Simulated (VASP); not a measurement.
Li2Se (antifluorite), at 1.04 of the tabulated volume:

```yaml
crystal:
  lattice:
    - [0.00000, 3.03948, 3.03948]
    - [3.03948, 0.00000, 3.03948]
    - [3.03948, 3.03948, 0.00000]
  atoms:
    - { symbol: Li, position: [0.25000, 0.25000, 0.25000] }
    - { symbol: Li, position: [0.75000, 0.75000, 0.75000] }
    - { symbol: Se, position: [0.00000, 0.00000, 0.00000] }
```

The lowest empty band near X, direction across the valley's axis, from mBJ (TB09) with spin-orbit coupling in VASP (PAW); its two spin partners are averaged. The gap over the points computed is 4.11 eV, and the next band on that side lies 2.68 eV away at the edge.

Numerical set-up: 520 eV cut-off, 7×7×7 Γ-centred mesh, Gaussian smearing of 0.050 eV, potentials Li_sv Se.

```json
[
 {"distance from the edge in k (1/Å)": "0.018", "distance in energy (meV)": "3.4"},
 {"distance from the edge in k (1/Å)": "0.025", "distance in energy (meV)": "6.5"},
 {"distance from the edge in k (1/Å)": "0.035", "distance in energy (meV)": "12.7"},
 {"distance from the edge in k (1/Å)": "0.050", "distance in energy (meV)": "26.0"},
 {"distance from the edge in k (1/Å)": "0.070", "distance in energy (meV)": "50.8"}
]
```

Problem. Fit E(1 + αE) = ħ²k²/2m* (ħ²/2m0 = 3.810 eV Å²) and predict the row at 0.095 1/Å.

Solution. The rows don't resolve α, so a parabola serves: the electron mass is m* = 0.367 m0, and so 93.6 meV. The run gave 93.2 meV, -0.4 meV from the fit.

Left out are points under 3 meV from the edge, since the levels carry 0.1 meV, and points farther than half the way to the next band.

The compound is Li2Se in the antifluorite structure. The cell was not relaxed at this level.
